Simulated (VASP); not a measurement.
# YbS (F-43m) in VASP: single point with PBEsol

Aim: the single point of YbS with PBEsol.

All numbers are computed with VASP 6.6.1; they aren't measurements. Logs are shortened: lines on timing, memory, paths and dates and some standing lists are left out, and cuts for length are marked.

**1. The cell of the first run**

Symmetry: F-43m, No. 216, cubic system. The conventional cell has a = 6.130 Å, b = 6.130 Å, c = 6.130 Å, α = 90.00°, β = 90.00°, γ = 90.00°. Yb (site symmetry -43m) has 4 S at 2.65 Å within 3.5 Å. Within 3.5 Å of S (site symmetry -43m) lie 4 Yb at 2.65 Å.

**2. Single point, PBEsol**

Input file POSCAR:

```
YbS
1.0
    0.0000000000      3.0649749155      3.0649749155
    3.0649749155      0.0000000000      3.0649749155
    3.0649749155      3.0649749155      0.0000000000
Yb S
1 1
Direct
    0.0000000000      0.0000000000      0.0000000000
    0.2500000000      0.2500000000      0.2500000000
```

Input file INCAR.step1:

```
SYSTEM = YbS
PREC = Accurate ; ENCUT = 520
EDIFF = 1E-6 ; ISMEAR = 0
SIGMA = 0.05 ; LREAL = .FALSE.
LASPH = .TRUE. ; NELM = 80
ALGO = Normal ; ISIF = 2
LWAVE = .FALSE. ; LCHARG = .TRUE.
LMAXMIX = 6 ; GGA = PS
NBANDS = 22
```

Input file KPOINTS.step1:

```
regular mesh
0
G
  8 8 8
  0 0 0
```

Input file INCAR.step2:

```
SYSTEM = YbS
PREC = Accurate ; ENCUT = 520
EDIFF = 1E-6 ; ISMEAR = -5
SIGMA = 0.05 ; LREAL = .FALSE.
LASPH = .TRUE. ; NELM = 80
ALGO = Normal ; ISIF = 2
LWAVE = .FALSE. ; LCHARG = .FALSE.
LMAXMIX = 6 ; GGA = PS
LORBIT = 11 ; NEDOS = 1001
ICHARG = 11
```

Input file KPOINTS.step2:

```
regular mesh
0
G
  12 12 12
  0 0 0
```

Potentials or basis: VASP PAW PBE potentials, release 64 (Yb, S).

On the command line:

```console
$ cat potpaw_PBE.64/Yb/POTCAR potpaw_PBE.64/S/POTCAR > POTCAR
$ cp INCAR.step1 INCAR
$ cp KPOINTS.step1 KPOINTS
$ mpirun -np 1 vasp_std > vasp.out
$ cp INCAR.step2 INCAR
$ cp KPOINTS.step2 KPOINTS
$ mpirun -np 1 vasp_std > vasp.out
```

OUTCAR:

```text
SYSTEM = YbS
   PREC = Accurate
   ENCUT = 520
   EDIFF = 1E-6
   ISMEAR = -5
   LREAL = .FALSE.
   LASPH = .TRUE.
   NELM = 80
   ISIF = 2
   GGA = PS
   LORBIT = 11
   ICHARG = 11

 ion  position               nearest neighbor table
   1  0.000  0.000  0.000-   2 2.65   2 2.65   2 2.65   2 2.65
   2  0.250  0.250  0.250-   1 2.65   1 2.65   1 2.65   1 2.65

  LATTYP: Found a face centered cubic cell.
 ALAT       =     6.1299498310

  Lattice vectors:

 A1 = (   0.0000000000,   3.0649749155,   3.0649749155)
 A2 = (   3.0649749155,   0.0000000000,   3.0649749155)
 A3 = (   3.0649749155,   3.0649749155,   0.0000000000)

Analysis of symmetry for initial positions (statically):
=====================================================================
 Subroutine PRICEL returns:
 Original cell was already a primitive cell.

 Routine SETGRP: Setting up the symmetry group for a
 face centered cubic supercell.

 Subroutine GETGRP returns: Found 24 space group operations
 (whereof 24 operations were pure point group operations)
 out of a pool of 48 trial point group operations.

The static configuration has the point symmetry T_d .

Analysis of symmetry for dynamics (positions and initial velocities):
=====================================================================
 Subroutine PRICEL returns:
 Original cell was already a primitive cell.

 Routine SETGRP: Setting up the symmetry group for a
 face centered cubic supercell.

 Subroutine GETGRP returns: Found 24 space group operations
 (whereof 24 operations were pure point group operations)
 out of a pool of 48 trial point group operations.

The dynamic configuration has the point symmetry T_d .

 Subroutine INISYM returns: Found 24 space group operations
 (whereof 24 operations are pure point group operations),
 and found     1 'primitive' translations

----------------------------------------------------------------------------------------

                                     Primitive cell

  volume of cell :      57.5852

  direct lattice vectors                    reciprocal lattice vectors
     0.000000000  3.064974916  3.064974916    -0.163133472  0.163133472  0.163133472
     3.064974916  0.000000000  3.064974916     0.163133472 -0.163133472  0.163133472
     3.064974916  3.064974916  0.000000000     0.163133472  0.163133472 -0.163133472

  length of vectors
     4.334529094  4.334529094  4.334529094     0.282555462  0.282555462  0.282555462

  position of ions in fractional coordinates (direct lattice)
     0.000000000  0.000000000  0.000000000
     0.250000000  0.250000000  0.250000000

  ion indices of the primitive-cell ions
   primitive index   ion index
                 1           1
                 2           2

----------------------------------------------------------------------------------------

 KPOINTS: regular mesh

Automatic generation of k-mesh.
 Grid dimensions read from file:
 generate k-points for:   12   12   12

 Generating k-lattice:

  Cartesian coordinates                     Fractional coordinates (reciprocal lattice)
    -0.013594456  0.013594456  0.013594456     0.083333333  0.000000000  0.000000000
     0.013594456 -0.013594456  0.013594456     0.000000000  0.083333333  0.000000000
     0.013594456  0.013594456 -0.013594456     0.000000000  0.000000000  0.083333333

  Length of vectors
     0.023546289  0.023546289  0.023546289

  Shift w.r.t. Gamma in fractional coordinates (k-lattice)
     0.000000000  0.000000000  0.000000000

 TETIRR: Found    247 inequivalent tetrahedra from    10368

 Subroutine IBZKPT returns following result:
 ===========================================

 Found     72 irreducible k-points:

 Following reciprocal coordinates:
            Coordinates               Weight
  0.000000  0.000000  0.000000      1.000000
  0.083333  0.000000  0.000000      8.000000
  0.166667  0.000000  0.000000      8.000000
  0.250000  0.000000  0.000000      8.000000
  0.333333  0.000000  0.000000      8.000000
  0.416667  0.000000  0.000000      8.000000
[... 16 lines left out ...]
  0.500000  0.166667  0.000000     24.000000
 -0.416667  0.166667  0.000000     24.000000
 [... further k-points ...]
   k-points           NKPTS =     72   k-points in BZ     NKDIM =     72   number of bands    NBANDS=     19
   number of dos      NEDOS =   1001   number of ions     NIONS =      2
   total plane-waves  NPLWV =  32768
   dimension x,y,z NGX =    32 NGY =   32 NGZ =   32
   dimension x,y,z NGXF=    64 NGYF=   64 NGZF=   64
   ions per type =               1   1
   NGX,Y,Z   is equivalent  to a cutoff of  12.27, 12.27, 12.27 a.u.
   NGXF,Y,Z  is equivalent  to a cutoff of  24.55, 24.55, 24.55 a.u.
 SYSTEM =  YbS
   PREC   = accura    normal or accurate (medium, high low for compatibility)
   ISTART =      0    job   : 0-new  1-cont  2-samecut
   ICHARG =     11    charge: 1-file 2-atom 10-const
   ISPIN  =      1    spin polarized calculation?
   LNONCOLLINEAR =      F non collinear calculations
   LSORBIT =      F    spin-orbit coupling
   LASPH  =      T    aspherical Exc in radial PAW
   ENCUT  =  520.0 eV  38.22 Ry    6.18 a.u.   8.06  8.06  8.06*2*pi/ulx,y,z
   NELM   =     80;   NELMIN=  2; NELMDL=  0     # of ELM steps
   EDIFF  = 0.1E-05   stopping-criterion for ELM
   LREAL  =      F    real-space projection
   EDIFFG = 0.1E-04   stopping-criterion for IOM
   NSW    =      0    number of steps for IOM
   IBRION =     -1    ionic relax: 0-MD 1-quasi-New 2-CG
   NFREE  =      0    steps in history (QN), initial steepest desc. (CG)
   ISIF   =      2    stress and relaxation
   ISYM   =      2    0-nonsym 1-usesym 2-fastsym
   POTIM  = 0.5000    time-step for ionic-motion
   TEBEG  =    0.0;   TEEND  =   0.0 temperature during run
   PSTRESS=    0.0 pullay stress
   NELECT =      30.0000    total number of electrons
   NUPDOWN=      -1.0000    fix difference up-down
   EMIN   =  10.00;   EMAX   =-10.00  energy-range for DOS
   EFERMI =   0.00;   METHOD = LEGACY
   ISMEAR =    -5;   SIGMA  =   0.05  broadening in eV -4-tet -1-fermi 0-gaus
   EFERMI_NEDOS =   21; number of points for ismear=-14 and -15
   IALGO  =     38    algorithm
   IMIX   =      4    mixing-type and parameters
     AMIX     =   0.40;   BMIX     =  1.00
     AMIX_MAG =   1.60;   BMIX_MAG =  1.00
  volume/ion in A,a.u.               =      28.79       194.30
  Fermi-wavevector in a.u.,A,eV,Ry     =   1.317281  2.489300 23.609216  1.735228
  Thomas-Fermi vector in A             =   2.447333
   LORBIT       =     11    0 simple, 1 ext, 2 COOP (PROOUT), +10 PAW based schemes
   GGA     = PS    functional components
   LHFCALC =     F    Hartree Fock is set to
   AEXX    =    0.0000 exact exchange contribution
   IVDW    =     0    specifies the selected vdW correction
   LEPSILON=     F    determine dielectric tensor
   LRPA    =     F    only Hartree local field effects (RPA)
 non-spin polarized calculation
 Fermi weights with tetrahedron method with Bloechl corrections
  energy-cutoff  :      520.00
  volume of cell :       57.59
 maximum number of plane-waves:      1572

 number of electron      29.9999986 magnetization

 Free energy of the ion-electron system (eV)
  ---------------------------------------------------
  ext. energy  EPLUGINS =         0.00000000
  ---------------------------------------------------
  free energy    TOTEN  =       -11.86863198 eV

  energy without entropy =      -11.86863198  energy(sigma->0) =      -11.86863198

 E-fermi :   2.8425     XC(G=0):  -9.1563

 val. band max:        2.8224772642   @ k =  -0.2500   0.2500   0.0000
 cond. band min:       3.0912403084   @ k =   0.5000   0.5000   0.0000
 fundamental gap:      0.2687630441
 Fermi energy:         2.8424992934

 k-point     1 :       0.0000    0.0000    0.0000
  band No.  band energies     occupation
      1     -48.6930      2.00000
      2     -21.1061      2.00000
      3     -21.1061      2.00000
      4     -21.1061      2.00000
      5     -10.7919      2.00000
      6      -1.0249      2.00000
[... 11 lines left out ...]
     18       5.8006      0.00000
     19       8.6141      0.00000

 k-point     2 :       0.0833    0.0000    0.0000
  band No.  band energies     occupation
      1     -48.6929      2.00000
      2     -21.1147      2.00000
      3     -21.1072      2.00000
      4     -21.1072      2.00000
      5     -10.7576      2.00000
      6      -1.1470      2.00000
[... 11 lines left out ...]
     18       5.7147      0.00000
     19       8.7890      0.00000

 k-point     3 :       0.1667    0.0000    0.0000
  band No.  band energies     occupation
      1     -48.6925      2.00000
      2     -21.1379      2.00000
      3     -21.1100      2.00000
      4     -21.1100      2.00000
      5     -10.6638      2.00000
      6      -1.4129      2.00000
[... 11 lines left out ...]
     18       5.5636      0.00000
     19       8.2789      0.00000

 k-point     4 :       0.2500    0.0000    0.0000
  band No.  band energies     occupation
      1     -48.6920      2.00000
      2     -21.1693      2.00000
      3     -21.1139      2.00000
      4     -21.1139      2.00000
      5     -10.5357      2.00000
      6      -1.6722      2.00000
[... 407 lines left out ...]
     18       6.3760      0.00000
     19       6.9745      0.00000

 k-point    23 :       0.5000    0.1667    0.0000
  band No.  band energies     occupation
      1     -48.6908      2.00000
      2     -21.2216      2.00000
      3     -21.1380      2.00000
      4     -21.1274      2.00000
      5     -10.2370      2.00000
      6      -1.8750      2.00000
[... 11 lines left out ...]
     18       6.1639      0.00000
     19       6.9966      0.00000

 k-point    24 :      -0.4167    0.1667    0.0000
  band No.  band energies     occupation
      1     -48.6907      2.00000
      2     -21.2228      2.00000
      3     -21.1413      2.00000
      4     -21.1255      2.00000
      5     -10.2287      2.00000
      6      -1.8353      2.00000
[... 11 lines left out ...]
     18       5.7246      0.00000
     19       6.9710      0.00000

 [... further k-points ...]
[... 5 lines left out ...]
  --------------------------------------------------------------------------------------
  -------------------------------------------------------------------------------------
  Total        1.1010527      1.1010527      1.1010527      0.0000000      0.0000000      0.0000000
  in kB       30.6342984     30.6342984     30.6342984      0.0000000      0.0000000      0.0000000
  external PRESSURE =      30.6342984 kB  Pullay stress =       0.0000000 kB

 VOLUME and BASIS-vectors are now :
 -----------------------------------------------------------------------------
  energy-cutoff  :      520.00
  volume of cell :       57.59
      direct lattice vectors                 reciprocal lattice vectors
     0.000000000  3.064974916  3.064974916    -0.163133472  0.163133472  0.163133472
     3.064974916  0.000000000  3.064974916     0.163133472 -0.163133472  0.163133472
     3.064974916  3.064974916  0.000000000     0.163133472  0.163133472 -0.163133472

 POSITION                                       TOTAL-FORCE (eV/Angst)
 -----------------------------------------------------------------------------------
      0.00000      0.00000      0.00000         0.000000      0.000000      0.000000
      1.53249      1.53249      1.53249        -0.000000     -0.000000     -0.000000
 -----------------------------------------------------------------------------------
    total drift:                               -0.000002     -0.000002     -0.000002

  FREE ENERGIE OF THE ION-ELECTRON SYSTEM (eV)
  ---------------------------------------------------
  free  energy   TOTEN  =       -11.8686319825 eV

  energy  without entropy=      -11.8686319825  energy(sigma->0) =      -11.86863198

 total charge

# of ion       s       p       d       f       tot
--------------------------------------------------
    1        2.133   6.049   0.374  13.663  22.219
    2        1.314   2.463   0.000   0.000   3.776
--------------------------------------------------
tot          3.447   8.512   0.374  13.663  25.996
```

It took 89 s on 1 thread of Intel Xeon Platinum 8259CL at 2.50GHz (Skylake/Cascade Lake), shared host; peak memory 0.24 GiB.

Results:

* Valence electrons inside the program's atomic spheres: Yb 22.22; S 3.78

Caveat: the PAW data sets were made with another functional, which shifts forces and pressure a little; spin-orbit coupling is left out, which moves the levels of the heavy elements; without U or exact exchange the f levels are misplaced, which can shift volumes.
